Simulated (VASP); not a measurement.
Data:

```
CELL_PARAMETERS angstrom
     10.93707     0.00000     0.00000
      0.00000    10.93707     0.00000
      0.00000     0.00000    10.93707
ATOMIC_POSITIONS crystal
  Si 0.50000 0.00000 0.00000
  Si 0.62500 0.12500 0.12500
  Si 0.75000 0.25000 0.00000
  Si 0.87500 0.37500 0.12500
  Si 0.75000 0.00000 0.25000
  Si 0.87500 0.12500 0.37500
  Si 0.00000 0.00000 0.00000
  Si 0.12500 0.12500 0.12500
  Si 0.25000 0.25000 0.00000
  Si 0.37500 0.37500 0.12500
  Si 0.50000 0.50000 0.00000
  Si 0.62500 0.62500 0.12500
  Si 0.75000 0.75000 0.00000
  Si 0.87500 0.87500 0.12500
  Si 0.25000 0.00000 0.25000
  Si 0.37500 0.12500 0.37500
  Si 0.50000 0.25000 0.25000
  Si 0.62057 0.37168 0.37634
  Si 0.75000 0.50000 0.25000
  Si 0.87500 0.62500 0.37500
  Si 0.50000 0.00000 0.50000
  Si 0.62500 0.12500 0.62500
  Si 0.75000 0.25000 0.50000
  Si 0.87500 0.37500 0.62500
  Si 0.75000 0.00000 0.75000
  Si 0.87500 0.12500 0.87500
  Si 0.00000 0.50000 0.00000
  Si 0.12500 0.62500 0.12500
  Si 0.25000 0.75000 0.00000
  Si 0.37500 0.87500 0.12500
  Si 0.00000 0.25000 0.25000
  Si 0.12500 0.37500 0.37500
  Si 0.25000 0.50000 0.25000
  Si 0.37072 0.62222 0.37282
  Si 0.50000 0.75000 0.25000
  Si 0.62500 0.87500 0.37500
  Si 0.00000 0.00000 0.50000
  Si 0.12500 0.12500 0.62500
  Si 0.25000 0.25000 0.50000
  Si 0.37826 0.37049 0.62154
  Si 0.62763 0.62226 0.62447
  Si 0.75000 0.75000 0.50000
  Si 0.87500 0.87500 0.62500
  Si 0.25000 0.00000 0.75000
  Si 0.37500 0.12500 0.87500
  Si 0.50000 0.25000 0.75000
  Si 0.62500 0.37500 0.87500
  Si 0.75000 0.50000 0.75000
  Si 0.87500 0.62500 0.87500
  Si 0.00000 0.75000 0.25000
  Si 0.12500 0.87500 0.37500
  Si 0.00000 0.50000 0.50000
  Si 0.12500 0.62500 0.62500
  Si 0.25000 0.75000 0.50000
  Si 0.37500 0.87500 0.62500
  Si 0.00000 0.25000 0.75000
  Si 0.12500 0.37500 0.87500
  Si 0.25000 0.50000 0.75000
  Si 0.37500 0.62500 0.87500
  Si 0.50000 0.75000 0.75000
  Si 0.62500 0.87500 0.87500
  Si 0.00000 0.75000 0.75000
  Si 0.12500 0.87500 0.87500
  S  0.49807 0.50037 0.49645
```
Cell charge +2.

The numbers are results of PBE GGA, VASP's PBE PAW potentials (set 64) (plane waves; VASP), not measurements. Settings: PREC = Normal, LREAL = Auto, ISYM = 0, NELECT = 256.0, EDIFF = 1E-5, 400 eV cut-off, 1×1×1 Γ-centred mesh, Gaussian smearing of 0.050 eV, potentials Si S.

The cell is charged, with a uniform compensating background. The supercell is sampled at Γ alone, which is coarse: total energies, pressure and levels can be off, energies of defects by several tenths of an eV.

Problem. The ions are relaxed. Give the cell that the relaxation ends in.

Solution. 
```
CELL_PARAMETERS angstrom
     10.93707     0.00000     0.00000
      0.00000    10.93707     0.00000
      0.00000     0.00000    10.93707
ATOMIC_POSITIONS crystal
  Si 0.49996 0.99984 0.99955
  Si 0.62591 0.12487 0.12505
  Si 0.75023 0.24964 0.00025
  Si 0.87470 0.37398 0.12528
  Si 0.75008 0.99991 0.24974
  Si 0.87438 0.12532 0.37394
  Si 0.99998 0.00000 0.99998
  Si 0.12491 0.12491 0.12494
  Si 0.24970 0.24966 0.99973
  Si 0.37479 0.37470 0.12354
  Si 0.49997 0.50003 0.99983
  Si 0.62510 0.62499 0.12395
  Si 0.75020 0.75015 0.00002
  Si 0.87506 0.87509 0.12493
  Si 0.24956 0.99948 0.24955
  Si 0.37461 0.12337 0.37465
  Si 0.49713 0.24887 0.24910
  Si 0.62953 0.36945 0.36986
  Si 0.75029 0.50221 0.24956
  Si 0.87599 0.62500 0.37467
  Si 0.49997 0.99976 0.49992
  Si 0.62533 0.12334 0.62522
  Si 0.75036 0.24928 0.50277
  Si 0.87628 0.37461 0.62508
  Si 0.75044 0.99950 0.75036
  Si 0.87506 0.12497 0.87504
  Si 0.99973 0.49993 0.99952
  Si 0.12489 0.62588 0.12475
  Si 0.24973 0.75009 0.99996
  Si 0.37401 0.87461 0.12502
  Si 0.99971 0.24962 0.24973
  Si 0.12358 0.37458 0.37484
  Si 0.24877 0.49704 0.24885
  Si 0.36908 0.62999 0.36927
  Si 0.50239 0.75045 0.24930
  Si 0.62509 0.87586 0.37483
  Si 0.99965 0.99997 0.49990
  Si 0.12519 0.12491 0.62593
  Si 0.24925 0.24896 0.49727
  Si 0.37020 0.36940 0.62956
  Si 0.63046 0.62985 0.63006
  Si 0.75065 0.75037 0.49740
  Si 0.87485 0.87448 0.62602
  Si 0.24981 0.99990 0.75014
  Si 0.37397 0.12532 0.87444
  Si 0.50295 0.24918 0.75043
  Si 0.62523 0.37471 0.87621
  Si 0.75067 0.49703 0.75051
  Si 0.87450 0.62607 0.87454
  Si 0.00002 0.75008 0.24960
  Si 0.12505 0.87457 0.37401
  Si 0.99988 0.49998 0.49990
  Si 0.12390 0.62487 0.62522
  Si 0.24914 0.75052 0.50267
  Si 0.37490 0.87587 0.62512
  Si 0.00027 0.24958 0.75017
  Si 0.12539 0.37393 0.87450
  Si 0.24982 0.50216 0.75015
  Si 0.37483 0.62505 0.87585
  Si 0.49763 0.75019 0.75033
  Si 0.62607 0.87440 0.87462
  Si 0.00002 0.75009 0.75028
  Si 0.12496 0.87506 0.87508
  S  0.49950 0.49959 0.49912
```
Cell charge +2.

Problem. How much energy does the relaxation gain?

Solution. The energy (σ→0) changes by -5.3 meV/atom, in 10 ionic steps.

The cell is a supercell with a defect, built from Si (diamond): S_Si, charge +2. The run is not spin-polarised, so no state with unpaired spins was tried.
